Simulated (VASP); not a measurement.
TaSn:

```
Ta Sn
1.0
     2.94127    0.00000    0.00000
     0.00000    2.94127    0.00000
     0.00000    0.00000    5.37492
Ta Sn
1 1
Direct
  0.00000 0.00000 0.50000
  0.00000 0.00000 0.00000
```

The cell was built by a generator and needn't be a form met in nature.

| Quantity | Value |
| --- | --- |
| Program | VASP 6.6.1 |
| Task | relaxation of cell and atoms |
| Functional | PBE |
| Potentials or basis | VASP PAW PBE potentials, release 64 (Ta_pv, Sn_d) |
| Cutoff | 520 eV |
| k mesh | 7 × 7 × 4 |
| Occupations | gaussian, width 0.15 eV |
| Spin | no spin polarisation |

At the start: pressure 4.1 GPa; volume 23.25 Å³/atom.

Problem. Where does the relaxation end?

Solution. Over 6 steps the energy falls by 48.8 meV/atom and the volume is 23.72 Å³/atom (+2.0 %); space group P4/mmm (No. 123, to 0.05 Å).

The path:
| step | energy change (eV) | largest force (eV/Å) | pressure (GPa) | volume (Å³) |
| --- | --- | --- | --- | --- |
| 1 | 0.0000 | 0.0000 | 4.12 | 46.50 |
| 2 | 0.0412 | 0.0000 | -5.36 | 50.39 |
| 3 | -0.0960 | 0.0000 | -1.02 | 48.13 |
| 4 | -0.0964 | 0.0000 | -0.78 | 48.05 |
| 5 | -0.0964 | 0.0000 | -0.65 | 48.02 |
| 6 | -0.0976 | 0.0000 | 0.02 | 47.44 |

Final structure:
```
CELL_PARAMETERS angstrom
2.90988 0.00000 0.00000
0.00000 2.90988 0.00000
0.00000 0.00000 5.60217
ATOMIC_POSITIONS crystal
Ta 0.00000 0.00000 0.50000
Sn 0.00000 0.00000 0.00000
```

The PBE cell relaxation behind this (2 atoms in its input) took 8.2 s (wall time) on 2 MPI ranks of Intel Xeon 6975P-C (Granite Rapids). Command: `mpirun -np 2 vasp_std > vasp.out`. The host was shared with other jobs.
